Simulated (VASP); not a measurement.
# S11(113) boundary in fcc Ir, shift (0.5, 0.5): the boundary's energy, part 2 of 4

Aim: the energy of the boundary, from a bicrystal slab, a single-crystal slab with the same faces and the bulk.

VASP 6.6.1; PBE; plane waves and PAW (Ir).

So far. Step 2 (Relax the bicrystal): The run met its time limit with a largest force of 0.14 eV/Å at its last finished step, so it is continued.

## (3) Going on with the relaxation (continued)

Parts of OUTCAR (step 3):

```text
ion  position               nearest neighbor table
   1  0.909  0.182  0.169-   2 2.71   2 2.71   2 2.71   3 2.71   3 2.71
   2  0.636  0.727  0.209-   4 2.71   3 2.71   1 2.71   3 2.71   1 2.71   3 2.71   1 2.71   4 2.75

  LATTYP: Found a base centered orthorhombic cell.
 ALAT       =     2.7148657757
 B/A-ratio  =     3.3166247904
 C/A-ratio  =    10.8741886124

 Subroutine GETGRP returns: Found  1 space group operations
 (whereof  1 operations were pure point group operations)

The static configuration has the point symmetry C_1 .

 Found     41 irreducible k-points:

   k-points           NKPTS =     41   k-points in BZ     NKDIM =     41   number of bands    NBANDS=     89

   dimension x,y,z NGX =    12 NGY =   20 NGZ =  126
   dimension x,y,z NGXF=    24 NGYF=   40 NGZF=  252

   ENCUT  =  300.0 eV  22.05 Ry    4.70 a.u.   3.83  6.64 41.69*2*pi/ulx,y,z

   NELECT =     144.0000    total number of electrons

 k-points in reciprocal lattice and weights: Automatic mesh
   0.00000000  0.00000000  0.00000000       0.012
   0.11111111 -0.00000000  0.00000000       0.025
   0.11111111  0.11111111  0.00000000       0.025
   0.22222222  0.00000000  0.00000000       0.025
   0.22222222  0.22222222  0.00000000       0.025
   0.33333333 -0.00000000  0.00000000       0.025
   0.33333333  0.33333333  0.00000000       0.025
   0.44444444  0.00000000  0.00000000       0.025
   0.44444444  0.44444444  0.00000000       0.025
[...]
0.00000000  0.44444444  0.00000000       0.025
  -0.11111111  0.44444444  0.00000000       0.025

 average (electrostatic) potential at core
       1 -53.6831       2 -54.2598       3 -54.5249       4 -54.5661       5 -54.5970
       6 -54.5637       7 -54.4387       8 -54.3611       9 -54.4770      10 -54.5132
      11 -54.5845      12 -54.5750      13 -54.5363      14 -54.5269      15 -54.2182
      16 -53.9049

 E-fermi :   4.4903

 k-point     1 :       0.0000    0.0000    0.0000
  band No.  band energies     occupation
    ...
     71       3.7904      1.99818
     72       3.9076      1.99412
     73       4.0742      1.96930
     74       4.4914      0.99445
     75       4.5892      0.54211
     76       4.6510      0.33401
     77       4.7069      0.20569
     78       4.7219      0.17960
     79       4.8745      0.04200
     80       5.0015      0.01197
    ...

 k-point     2 :       0.1111   -0.0000    0.0000
  band No.  band energies     occupation
    ...
     73       4.0046      1.98457
     74       4.0871      1.96513
     75       4.2571      1.82292
     76       4.3187      1.69514
     77       4.4166      1.35268
     78       4.7400      0.15215
     79       4.9136      0.02860
     80       4.9666      0.01692
     81       5.0856      0.00518
     82       5.1372      0.00310
    ...

 k-point     3 :       0.1111    0.1111    0.0000
  band No.  band energies     occupation
    ...
     73       4.0037      1.98471
     74       4.0884      1.96468
     75       4.2568      1.82350
     76       4.3187      1.69528
     77       4.4164      1.35364
     78       4.7389      0.15370
     79       4.9124      0.02894
     80       4.9693      0.01648
     81       5.0860      0.00516
     82       5.1383      0.00306
    ...

  Total        0.3511438     -1.1661969     -4.2914262      0.0102881      0.3856382      0.3498938
  in kB        1.5591479     -5.1781447    -19.0547798      0.0456811      1.7123096      1.5535976
  external PRESSURE =      -7.5579255 kB  Pullay stress =       0.0000000 kB

  energy-cutoff  :      300.00
  volume of cell :      360.83
      direct lattice vectors                 reciprocal lattice vectors
     2.714865776  0.000000000  0.000000000     0.368342335 -0.111059393  0.000000000
     1.357432888  4.502095567  0.000000000     0.000000000  0.222118786  0.000000000
     0.000000000  0.000000000 29.521962502     0.000000000  0.000000000  0.033873087

 POSITION                                       TOTAL-FORCE (eV/Angst)
 -----------------------------------------------------------------------------------
      2.71487      0.81856      5.00000        -0.004338     -0.208365      1.101550
      2.71487      3.27425      6.15762        -0.015632      0.084041     -0.593980
      1.35743      1.22784      7.31525        -0.030760      0.131644     -0.384051
      1.35079      3.68003      8.50490         0.012422     -0.003388     -0.003684
      2.70672      1.62209      9.64539         0.016288     -0.010236     -0.001845
      2.70462      4.06437     10.86772         0.019365      0.002900     -0.002128
      1.34872      2.01959     11.95763         0.003645      0.000786     -0.014856
      4.06248      4.49180     13.25625        -0.007661      0.006311     -0.005278
      1.34523      2.01814     14.57529        -0.007129      0.004992     -0.010346
      2.70222      4.06320     15.63735        -0.000053     -0.000748     -0.007295
      2.70075      1.61552     16.87605        -0.004230     -0.003065     -0.017010
      1.34187      3.67266     18.03227        -0.006972     -0.008429     -0.005655
      1.34071      1.21902     19.21001        -0.005549      0.000298     -0.021132
      2.69590      3.28960     20.33945        -0.002232      0.003046     -0.021495
      2.69094      0.78263     21.63965         0.018152     -0.003185      0.001998
      1.33456      2.81593     22.56069         0.014685      0.003398     -0.014794
 -----------------------------------------------------------------------------------
    total drift:                                0.007704     -0.004596     -0.000511

  FREE ENERGIE OF THE ION-ELECTRON SYSTEM (eV)
  ---------------------------------------------------
  free  energy   TOTEN  =      -136.9392133457 eV

  energy  without entropy=     -136.3321822568  energy(sigma->0) =     -136.63569780

 reached required accuracy - stopping structural energy minimisation

 total charge
# of ion       s       p       d       tot
------------------------------------------
    1        0.643   0.427   6.928   7.998
    2        0.659   0.630   6.892   8.182
    3        0.671   0.719   6.955   8.345
    4        0.664   0.714   6.949   8.327
    5        0.671   0.730   6.954   8.356
    6        0.666   0.719   6.940   8.325
    7        0.674   0.704   6.948   8.326
    8        0.644   0.660   6.918   8.222
    9        0.676   0.710   6.946   8.332
   10        0.665   0.714   6.947   8.326
   11        0.670   0.727   6.952   8.349
   12        0.669   0.725   6.952   8.346
   13        0.660   0.707   6.947   8.314
   14        0.678   0.730   6.977   8.384
   15        0.673   0.627   6.911   8.211
   16        0.679   0.504   6.957   8.140
--------------------------------------------------
tot         10.664  10.746 111.073 132.483

[... 3 further parts left out ...]
```

Relaxation path (22 of 34):

```
step  energy less that of the first step (eV)  largest force (eV/Å)
   1                                   0.0000                0.1388
   3                                  -0.0052                0.1039
   4                                  -0.0070                0.0861
   6                                  -0.0104                0.0724
   7                                  -0.0125                0.0917
   9                                  -0.0174                0.1253
  10                                  -0.0191                0.1090
  12                                  -0.0203                0.2664
  14                                  -0.0251                0.1369
  15                                  -0.0298                0.1317
  17                                  -0.0348                0.1994
  18                                  -0.0394                0.1496
  20                                  -0.0399                0.1397
  21                                  -0.0442                0.0949
  23                                  -0.0465                0.0757
  25                                  -0.0478                0.1126
  26                                  -0.0495                0.0926
  28                                  -0.0512                0.0795
  29                                  -0.0525                0.0495
  31                                  -0.0530                0.0706
  32                                  -0.0538                0.0465
  34                                  -0.0543                0.0219
```

The atoms that moved most (Å):

```
atom     dx     dy     dz  length
Ir15  0.308  0.070  0.026   0.317
Ir16  0.306  0.067  0.045   0.316
Ir14  0.285  0.051  0.049   0.293
Ir13  0.277  0.057  0.034   0.285
Ir12  0.260  0.054  0.037   0.268
Ir11  0.245  0.052  0.044   0.254
Ir10  0.222  0.053  0.038   0.232
 Ir9  0.216  0.050  0.038   0.225
```

The relaxed structure:

```xyz
16
Lattice="2.7149 0.0000 0.0000 1.3574 4.5021 0.0000 0.0000 0.0000 29.5220" Properties=species:S:1:pos:R:3
Ir    2.7149    0.8186    5.0000
Ir    2.7149    3.2743    6.1576
Ir    1.3574    1.2278    7.3152
Ir    1.3508    3.6800    8.5049
Ir    2.7067    1.6221    9.6454
Ir    2.7046    4.0644   10.8677
Ir    1.3487    2.0196   11.9576
Ir    4.0625    4.4918   13.2562
Ir    1.3452    2.0181   14.5753
Ir    2.7022    4.0632   15.6374
Ir    2.7008    1.6155   16.8761
Ir    4.0567    3.6727   18.0323
Ir    1.3407    1.2190   19.2100
Ir    2.6959    3.2896   20.3395
Ir    2.6909    0.7826   21.6396
Ir    1.3346    2.8159   22.5607
```

This step gave:

| Item | Value |
| --- | --- |
| electronic cycles | 311 |
| electrons | 144 |
| free energy (TOTEN) | -136.9392 eV |
| energy at zero smearing | -136.6357 eV |
| Fermi energy | 4.490 eV |
| metallic | yes |

The run ended after 34 ionic steps, 0.054 eV below its first step, once the forces on the free atoms met EDIFFG = -0.03.

Measured cost of this study's runs, whether or not they are used above (VASP, PBE, Ir, cutoff 300 eV), all on 4 MPI ranks of Intel Xeon 6975P-C (Granite Rapids), shared host:

| run | atoms | k-mesh | wall time |
| --- | --- | --- | --- |
| relaxation of atoms | 16 | 9×9×1 | 16 min |
| relaxation of atoms | 17 | 9×9×1 | 7.6 min |
| SCF | 1 | 18×18×18 | 2.2 s |
| SCF and DOS | 16 | 9×9×1 | 2.6 min |

(Part 2 of 4 ends here.)

[Lines on the potential files, build, host, timing and source positions are cut from VASP's logs without a mark.]

[Logs are printed without paths, hosts, clocks, repeated set-up lines and the standing remarks that a program may print on its own settings, such as how far it seeks lower states.]

[Hosts, paths, dates, database ids (printed as entryN), source tags and the programs' standing remarks are cut or masked in the printed files.]

[Runs that stopped without an error message from VASP are left out.]

[In band tables of VASP the shares of atoms and orbitals are scaled to a sum of 1 inside the atoms' spheres.]
